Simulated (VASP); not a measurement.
# Si in VASP: a series of runs, part 2 of 2

VASP 6.6.1.

### 3 Single point, PBE+D3(BJ)

Input file INCAR:

```
  ALGO = Normal
  DIPOL = 0.5 0.5 0.397
  EDIFF = 1E-6
  ENCUT = 520
  GGA = PE
  IDIPOL = 3
  ISIF = 2
  ISMEAR = 0
  IVDW = 12
  LASPH = True
  LCHARG = False
  LDIPOL = True
  LREAL = False
  LWAVE = False
  NBANDS = 16
  NELM = 60
  PREC = Accurate
  SIGMA = 0.1
```

Input file KPOINTS:

```
k-points
0
Gamma
  9 9 1
```

Input file POSCAR:

```
Si
1.0
    3.8475254748      0.0000000000      0.0000000000
   -1.9237627374      3.3320548028      0.0000000000
    0.0000000000      0.0000000000     18.4415958287
Si
4
Direct
    0.3333333333      0.6666666667      0.2695427207
    0.6666666667      0.3333333333      0.2440135898
    0.8888888889      0.1111111111      0.5499304899
    0.5555555556      0.4444444444      0.5244013590
```

Potentials or basis: VASP PAW PBE potentials, release 64 (Si).

Run with:

```
> cat potpaw_PBE.64/Si/POTCAR > POTCAR
> mpirun -np 1 vasp_std > vasp.out
```

OUTCAR:

```text
EDIFF = 1E-6
   ENCUT = 520
   GGA = PE
   ISIF = 2
   ISMEAR = 0
   IVDW = 12
   LASPH = True
   LREAL = False
   NELM = 60
   PREC = Accurate
 IVDW          = 12

 ion  position               nearest neighbor table
   1  0.333  0.667  0.270-   2 2.27   2 2.27   2 2.27
   2  0.667  0.333  0.244-   1 2.27   1 2.27   1 2.27
   3  0.889  0.111  0.550-   4 2.27   4 2.27   4 2.27
   4  0.556  0.444  0.524-   3 2.27   3 2.27   3 2.27

  LATTYP: Found a hexagonal cell.
 ALAT       =     3.8475254748
 C/A-ratio  =     4.7931055816

  Lattice vectors:

 A1 = (   3.8475254748,   0.0000000000,   0.0000000000)
 A2 = (  -1.9237627374,   3.3320548028,   0.0000000000)
 A3 = (   0.0000000000,   0.0000000000,  18.4415958287)

Analysis of symmetry for initial positions (statically):
=====================================================================
 Subroutine PRICEL returns:
 Original cell was already a primitive cell.

 Routine SETGRP: Setting up the symmetry group for a
 hexagonal supercell.

 Subroutine GETGRP returns: Found  2 space group operations
 (whereof  2 operations were pure point group operations)
 out of a pool of 24 trial point group operations.

The static configuration has the point symmetry C_1h.

Analysis of symmetry for dynamics (positions and initial velocities):
=====================================================================
 Subroutine PRICEL returns:
 Original cell was already a primitive cell.

 Routine SETGRP: Setting up the symmetry group for a
 hexagonal supercell.

 Subroutine GETGRP returns: Found  2 space group operations
 (whereof  2 operations were pure point group operations)
 out of a pool of 24 trial point group operations.

The dynamic configuration has the point symmetry C_1h.

 Subroutine INISYM returns: Found  2 space group operations
 (whereof  2 operations are pure point group operations),
 and found     1 'primitive' translations

----------------------------------------------------------------------------------------

                                     Primitive cell

  volume of cell :     236.4243

  direct lattice vectors                    reciprocal lattice vectors
     3.847525475  0.000000000  0.000000000     0.259907311  0.150057556  0.000000000
    -1.923762737  3.332054803  0.000000000     0.000000000  0.300115112  0.000000000
     0.000000000  0.000000000 18.441595829     0.000000000  0.000000000  0.054225242

  length of vectors
     3.847525475  3.847525475 18.441595829     0.300115112  0.300115112  0.054225242

  position of ions in fractional coordinates (direct lattice)
     0.333333333  0.666666667  0.269542721
     0.666666667  0.333333333  0.244013590
     0.888888889  0.111111111  0.549930490
     0.555555556  0.444444444  0.524401359

  ion indices of the primitive-cell ions
   primitive index   ion index
                 1           1
                 2           2
                 3           3
                 4           4

----------------------------------------------------------------------------------------

 KPOINTS: k-points

Automatic generation of k-mesh.
 Grid dimensions read from file:
 generate k-points for:    9    9    1

[... 44 lines left out ...]
   k-points           NKPTS =     25   k-points in BZ     NKDIM =     25   number of bands    NBANDS=     16
   number of dos      NEDOS =    301   number of ions     NIONS =      4
   total plane-waves  NPLWV = 126000
   dimension x,y,z NGX =    30 NGY =   30 NGZ =  140
   dimension x,y,z NGXF=    60 NGYF=   60 NGZF=  280
   ions per type =               4
   NGX,Y,Z   is equivalent  to a cutoff of  12.96, 12.96, 12.62 a.u.
   NGXF,Y,Z  is equivalent  to a cutoff of  25.93, 25.93, 25.24 a.u.
 SYSTEM =  unknown system
   PREC   = accura    normal or accurate (medium, high low for compatibility)
   ISTART =      0    job   : 0-new  1-cont  2-samecut
   ICHARG =      2    charge: 1-file 2-atom 10-const
   ISPIN  =      1    spin polarized calculation?
   LNONCOLLINEAR =      F non collinear calculations
   LSORBIT =      F    spin-orbit coupling
   LASPH  =      T    aspherical Exc in radial PAW
   ENCUT  =  520.0 eV  38.22 Ry    6.18 a.u.   7.15  7.15 34.29*2*pi/ulx,y,z
   NELM   =     60;   NELMIN=  2; NELMDL= -5     # of ELM steps
   EDIFF  = 0.1E-05   stopping-criterion for ELM
   LREAL  =      F    real-space projection
   EDIFFG = 0.1E-04   stopping-criterion for IOM
   NSW    =      0    number of steps for IOM
   IBRION =     -1    ionic relax: 0-MD 1-quasi-New 2-CG
   NFREE  =      0    steps in history (QN), initial steepest desc. (CG)
   ISIF   =      2    stress and relaxation
   ISYM   =      2    0-nonsym 1-usesym 2-fastsym
   POTIM  = 0.5000    time-step for ionic-motion
   TEBEG  =    0.0;   TEEND  =   0.0 temperature during run
   PSTRESS=    0.0 pullay stress
   NELECT =      16.0000    total number of electrons
   NUPDOWN=      -1.0000    fix difference up-down
   EMIN   =  10.00;   EMAX   =-10.00  energy-range for DOS
   EFERMI =   0.00;   METHOD = LEGACY
   ISMEAR =     0;   SIGMA  =   0.10  broadening in eV -4-tet -1-fermi 0-gaus
   EFERMI_NEDOS =   21; number of points for ismear=-14 and -15
   IALGO  =     38    algorithm
   IMIX   =      4    mixing-type and parameters
     AMIX     =   0.40;   BMIX     =  1.00
     AMIX_MAG =   1.60;   BMIX_MAG =  1.00
  volume/ion in A,a.u.               =      59.11       398.87
  Fermi-wavevector in a.u.,A,eV,Ry     =   0.667141  1.260713  6.055637  0.445077
  Thomas-Fermi vector in A             =   1.741657
   LORBIT       =      0    0 simple, 1 ext, 2 COOP (PROOUT), +10 PAW based schemes
   GGA     = PE    functional components
   LHFCALC =     F    Hartree Fock is set to
   AEXX    =    0.0000 exact exchange contribution
   IVDW    =    12    specifies the selected vdW correction
   LEPSILON=     F    determine dielectric tensor
   LRPA    =     F    only Hartree local field effects (RPA)
 non-spin polarized calculation
 Gauss-broadening in eV      SIGMA  =   0.10
  energy-cutoff  :      520.00
  volume of cell :      236.42
 maximum number of plane-waves:      6399
 NGX is ok and might be reduce to    30
   NGX = 15   NGY = 15   NGZ = 69

 dipolmoment           0.000000      0.000000     -0.000126 electrons x Angstroem

 number of electron      16.0000001 magnetization

 dipolmoment           0.000000      0.000000      0.000588 electrons x Angstroem

 Free energy of the ion-electron system (eV)
  ---------------------------------------------------
  ext. energy  EPLUGINS =         0.00000000
  ---------------------------------------------------
  free energy    TOTEN  =       -19.14264356 eV

  energy without entropy =      -19.14027179  energy(sigma->0) =      -19.14145768

 E-fermi :  -0.9900     XC(G=0):  -4.3130

 val. band max:       -1.0442155553   @ k =   0.3333   0.3333   0.0000
 cond. band min:      -0.9358101089   @ k =   0.3333   0.3333   0.0000
 fundamental gap:      0.1084054464
 Fermi energy:        -0.9899767730

 k-point     1 :       0.0000    0.0000    0.0000
  band No.  band energies     occupation
      1     -12.1054      2.00000
      2     -12.0800      2.00000
      3      -4.3678      2.00000
      4      -4.0123      2.00000
      5      -2.1818      2.00000
      6      -2.1805      2.00000
[... 433 lines left out ...]
      3      -8.0599      2.00000
      4      -8.0439      2.00000
      5      -5.0494      2.00000
      6      -5.0335      2.00000
[... 8 lines left out ...]
     15       4.6508      0.00000
     16       5.1433      0.00000

 [... further k-points ...]

------------------------ aborting loop because EDIFF is reached ----------------------------------------

 vacuum level on the upper side and lower side of the slab       (xc-potential included)        -0.112        -0.111

 Edisp (eV)   -0.88153

 E8    (eV) :    -0.3734

  FORCE on cell =-STRESS in cart. coord.  units (eV):
  Direction    XX          YY          ZZ          XY          YZ          ZX
  --------------------------------------------------------------------------------------
  -------------------------------------------------------------------------------------
  Total      -0.08724    -0.09206    -0.58704    -0.00418     0.00300    -0.00520
  in kB      -0.59117    -0.62385    -3.97817    -0.02830     0.02035    -0.03524
  external pressure =       -1.73 kB  Pullay stress =        0.00 kB

 VOLUME and BASIS-vectors are now :
 -----------------------------------------------------------------------------
  energy-cutoff  :      520.00
  volume of cell :      236.42
      direct lattice vectors                 reciprocal lattice vectors
     3.847525475  0.000000000  0.000000000     0.259907311  0.150057556  0.000000000
    -1.923762737  3.332054803  0.000000000     0.000000000  0.300115112  0.000000000
     0.000000000  0.000000000 18.441595829     0.000000000  0.000000000  0.054225242

 POSITION                                       TOTAL-FORCE (eV/Angst)
 -----------------------------------------------------------------------------------
     -0.00000      2.22137      4.97080         0.000959     -0.000554      0.072267
      1.92376      1.11068      4.50000         0.000219     -0.000126      0.039689
      3.20627      0.37023     10.14160         0.000633     -0.000365     -0.033729
      1.28251      1.48091      9.67080        -0.001811      0.001045     -0.078227
 -----------------------------------------------------------------------------------
    total drift:                                0.000002     -0.000001      0.000041

  FREE ENERGIE OF THE ION-ELECTRON SYSTEM (eV)
  ---------------------------------------------------
  free  energy   TOTEN  =       -20.0241754825 eV

  energy  without entropy=      -20.0218037169  energy(sigma->0) =      -20.02298960

 vacuum level on the upper side and lower side of the slab         3.515         3.516
```

stdout:

```text
POSCAR found type information on POSCAR Si
 POSCAR found :  1 types and       4 ions
 scaLAPACK will be used
 LDA part: xc-table for (Slater+PW92), standard interpolation
 POSCAR, INCAR and KPOINTS ok, starting setup
 FFT: planning ... GRIDC
 FFT: planning ... GRID_SOFT
 FFT: planning ... GRID
 WAVECAR not read
 entering main loop
```

Wall time 3.6 min (1 thread of Intel Xeon Platinum 8259CL at 2.50GHz (Skylake/Cascade Lake), shared host); peak memory 0.37 GiB.

Results:

```yaml
Free_energy: -20.0242 eV
Largest_force: 0.078 eV/Å
Band_gap_on_the_k_mesh: 0.11 eV, direct
Dispersion_energy_per_atom: -0.220 eV
```

Forces in eV/Å, atoms in the order of the input:
```
Si   0.001 -0.001  0.072
Si   0.000  0.000  0.040
Si   0.001  0.000 -0.034
Si  -0.002  0.001 -0.078
```

Levels at points of the mesh, in eV from the valence-band top:
```tsv
k point	band 5	band 6	band 7	band 8	band 9	band 10	band 11	band 12
(0.00, 0.00, 0.00)	-1.14	-1.14	-1.13	-1.13	2.10	2.11	2.25	3.09
```

### 4 Single point, PBE+D3(BJ)

Input file INCAR:

```
SYSTEM = Si
PREC     = Accurate       ! precision mode
ENCUT    = 520            ! plane-wave cutoff, eV
EDIFF    = 1E-6           ! SCF threshold, eV
ISMEAR   = 0              ! smearing method
SIGMA    = 0.1            ! smearing width, eV
LREAL    = .FALSE.        ! projectors in reciprocal space
LASPH    = .TRUE.         ! aspherical terms in the spheres
NELM     = 80             ! most SCF steps
ALGO     = Normal         ! electronic algorithm
ISIF     = 2              ! what is computed and relaxed
LWAVE    = .FALSE.        ! write WAVECAR
LCHARG   = .FALSE.        ! write CHGCAR
LDIPOL   = .TRUE.       
IDIPOL   = 3            
DIPOL    = 0.5 0.5 0.364
GGA      = PE             ! functional
IVDW     = 12             ! dispersion correction
NBANDS   = 16             ! bands
```

Input file KPOINTS:

```
Automatic mesh
0
G
  9 9 1
  0 0 0
```

Edit POSCAR of step 3 so:

```diff
@@ -10,3 +10,3 @@
     0.6666666667      0.3333333333      0.2440135898
-    0.8888888889      0.1111111111      0.5499304899
-    0.5555555556      0.4444444444      0.5244013590
+    1.1111111111     -0.1111111111      0.4848601993
+    0.7777777778      0.2222222222      0.4593310684
```

Potentials or basis: VASP PAW PBE potentials, release 64 (Si).

Run with:

```
> cat potpaw_PBE.64/Si/POTCAR > POTCAR
> mpirun -np 1 vasp_std > vasp.out
```

OUTCAR:

```text
SYSTEM = Si
   PREC = Accurate
   ENCUT = 520
   EDIFF = 1E-6
   ISMEAR = 0
   LREAL = .FALSE.
   LASPH = .TRUE.
   NELM = 80
   ISIF = 2
   GGA = PE
   IVDW = 12
 IVDW          = 12

 ion  position               nearest neighbor table
   1  0.333  0.667  0.270-   2 2.27   2 2.27   2 2.27
   2  0.667  0.333  0.244-   1 2.27   1 2.27   1 2.27
   3  0.111  0.889  0.485-   4 2.27   4 2.27   4 2.27
   4  0.778  0.222  0.459-   3 2.27   3 2.27   3 2.27

[... 666 lines left out ...]
  Direction    XX          YY          ZZ          XY          YZ          ZX
  --------------------------------------------------------------------------------------
  -------------------------------------------------------------------------------------
  Total      -0.21622    -0.12716    -0.88275     0.07713     0.02028    -0.03513
  in kB      -1.46524    -0.86172    -5.98213     0.52266     0.13743    -0.23803
  external pressure =       -2.77 kB  Pullay stress =        0.00 kB

 VOLUME and BASIS-vectors are now :
 -----------------------------------------------------------------------------
  energy-cutoff  :      520.00
  volume of cell :      236.42
      direct lattice vectors                 reciprocal lattice vectors
     3.847525475  0.000000000  0.000000000     0.259907311  0.150057556  0.000000000
    -1.923762737  3.332054803  0.000000000     0.000000000  0.300115112  0.000000000
     0.000000000  0.000000000 18.441595829     0.000000000  0.000000000  0.054225242

 POSITION                                       TOTAL-FORCE (eV/Angst)
 -----------------------------------------------------------------------------------
     -0.00000      2.22137      4.97080         0.004339     -0.002505      0.200093
      1.92376      1.11068      4.50000         0.004783     -0.002761      0.041256
     -1.28251      2.96183      8.94160        -0.001794      0.001036      0.006942
      2.56502      0.74046      8.47080        -0.007327      0.004230     -0.248290
 -----------------------------------------------------------------------------------
    total drift:                               -0.000009      0.000005      0.000041

  FREE ENERGIE OF THE ION-ELECTRON SYSTEM (eV)
  ---------------------------------------------------
  free  energy   TOTEN  =       -20.2423737169 eV

  energy  without entropy=      -20.2420304834  energy(sigma->0) =      -20.24220210

 vacuum level on the upper side and lower side of the slab         3.571         3.473
```

OSZICAR:

```text
N       E                     dE             d eps       ncg     rms          rms(c)
DAV:   1     0.587369057544E+02    0.58737E+02   -0.47674E+03   800   0.704E+02
DAV:   2    -0.146495527177E+02   -0.73386E+02   -0.66916E+02  1168   0.118E+02
DAV:   3    -0.196387484922E+02   -0.49892E+01   -0.49204E+01  1096   0.312E+01
DAV:   4    -0.197721153301E+02   -0.13337E+00   -0.13319E+00  1160   0.678E+00
[... 13 lines left out ...]
DAV:  18    -0.191959670064E+02   -0.49987E-04   -0.22191E-06  1032   0.545E-03    0.207E-03
DAV:  19    -0.191959977950E+02   -0.30789E-04   -0.22628E-06   920   0.423E-03    0.258E-03
DAV:  20    -0.191960056571E+02   -0.78622E-05   -0.43702E-07   872   0.197E-03    0.130E-03
DAV:  21    -0.191960074715E+02   -0.18143E-05   -0.11170E-07   840   0.115E-03    0.275E-04
DAV:  22    -0.191960076377E+02   -0.16625E-06   -0.11270E-08   864   0.543E-04
   1 F= -.20242374E+02 E0= -.20242202E+02  d E =-.343233E-03
```

Wall time 2.8 min (1 thread of Intel Xeon Platinum 8259CL at 2.50GHz (Skylake/Cascade Lake), shared host); peak memory 0.36 GiB.

Results:

| Quantity | Value |
| --- | --- |
| Free energy | -20.2424 eV |
| Largest force | 0.248 eV/Å |
| Band gap on the k mesh | 0.31 eV, indirect (least direct gap 0.36 eV) |
| Dispersion energy per atom | -0.262 eV |

Forces on the atoms (eV/Å):
```
Si   0.004 -0.003  0.200
Si   0.005 -0.003  0.041
Si  -0.002  0.001  0.007
Si  -0.007  0.004 -0.248
```

Levels at points of the mesh, in eV from the valence-band top:
| k point | band 4 | band 5 | band 6 | band 7 | band 8 | band 9 | band 10 | band 11 | band 12 | band 13 |
| --- | --- | --- | --- | --- | --- | --- | --- | --- | --- | --- |
| (0.00, 0.00, 0.00) | -2.31 | -1.07 | -1.04 | -0.97 | -0.94 | 2.14 | 2.29 | 2.53 | 3.13 | 3.19 |

### 5 Single point, PBE+D3(BJ)

Input file INCAR:

```
SYSTEM = Si
ALGO = Normal ; DIPOL = 0.5 0.5 0.379
EDIFF = 1E-6 ; ENCUT = 520
GGA = PE ; IDIPOL = 3
ISIF = 2 ; ISMEAR = 0
IVDW = 12 ; LASPH = .True.
LCHARG = .False. ; LDIPOL = .True.
LREAL = .False. ; LWAVE = .False.
NBANDS = 16 ; NELM = 100
PREC = Accurate ; SIGMA = 0.1
```

Input file KPOINTS:

```
k-points
0
Gamma
  9 9 1
  0 0 0
```

Edit POSCAR of step 4 so:

```diff
@@ -10,3 +10,3 @@
     0.6666666667      0.3333333333      0.2440135898
-    1.1111111111     -0.1111111111      0.4848601993
-    0.7777777778      0.2222222222      0.4593310684
+    1.1111111111     -0.1111111111      0.5130573252
+    0.7777777778      0.2222222222      0.4875281943
```

Run with:

```
> cat potpaw_PBE.64/Si/POTCAR > POTCAR
> mpirun -np 1 vasp_std > vasp.out
```

Run time: 2.9 min. Hardware: 1 thread of Intel Xeon Platinum 8259CL at 2.50GHz (Skylake/Cascade Lake), shared host; peak memory 0.36 GiB.

Results (log left out):

```
Free energy                : -20.1273 eV
Largest force              : 0.155 eV/Å
Band gap on the k mesh     : 0.19 eV, direct
Dispersion energy per atom : -0.240 eV
```

Forces in eV/Å, atoms in the order of the input:
```
Si   0.001  0.000  0.137
Si   0.000  0.000  0.058
Si   0.002 -0.001 -0.040
Si  -0.003  0.002 -0.155
```

Levels at points of the mesh, in eV from the valence-band top:
```csv
k point,band 5,band 6,band 7,band 8,band 9,band 10,band 11,band 12
"(0.00, 0.00, 0.00)",-1.10,-1.09,-1.06,-1.05,2.14,2.19,2.34,3.12
```

### 6 Single point, PBE+D3(BJ)

Input file INCAR:

```
SYSTEM = Si
ALGO = Normal
DIPOL = 0.5 0.5 0.397
EDIFF = 1E-7
ENCUT = 520
GGA = PE
IDIPOL = 3
ISIF = 2
ISMEAR = 0
IVDW = 12
LASPH = .TRUE.
LCHARG = .FALSE.
LDIPOL = .TRUE.
LREAL = .FALSE.
LWAVE = .FALSE.
NBANDS = 16
NELM = 60
PREC = Accurate
SIGMA = 0.1
```

Input file KPOINTS:

```
k-points
0
G
  9 9 1
  0 0 0
```

Edit POSCAR of step 5 so:

```diff
@@ -10,3 +10,3 @@
     0.6666666667      0.3333333333      0.2440135898
-    1.1111111111     -0.1111111111      0.5130573252
-    0.7777777778      0.2222222222      0.4875281943
+    1.1111111111     -0.1111111111      0.5499304899
+    0.7777777778      0.2222222222      0.5244013590
```

Potentials or basis: VASP PAW PBE potentials, release 64 (Si).

Run with:

```
> cat potpaw_PBE.64/Si/POTCAR > POTCAR
> mpirun -np 1 vasp_std > vasp.out
```

Wall time 3.2 min (1 thread of Intel Xeon Platinum 8259CL at 2.50GHz (Skylake/Cascade Lake), shared host); peak memory 0.36 GiB.

Results (log left out):

```yaml
Free_energy: -20.0238 eV
Largest_force: 0.076 eV/Å
Band_gap_on_the_k_mesh: 0.08 eV, direct
Dispersion_energy_per_atom: -0.220 eV
```

Forces on the atoms (eV/Å):
```
Si   0.000  0.000  0.071
Si   0.000  0.000  0.040
Si   0.000  0.000 -0.035
Si   0.000  0.000 -0.076
```

Levels at points of the mesh, in eV from the valence-band top:
```csv
k point,band 4,band 5,band 6,band 7,band 8,band 9,band 10,band 11,band 12,band 13
"(0.00, 0.00, 0.00)",-2.98,-1.15,-1.15,-1.15,-1.14,2.09,2.10,2.24,3.07,3.08
```
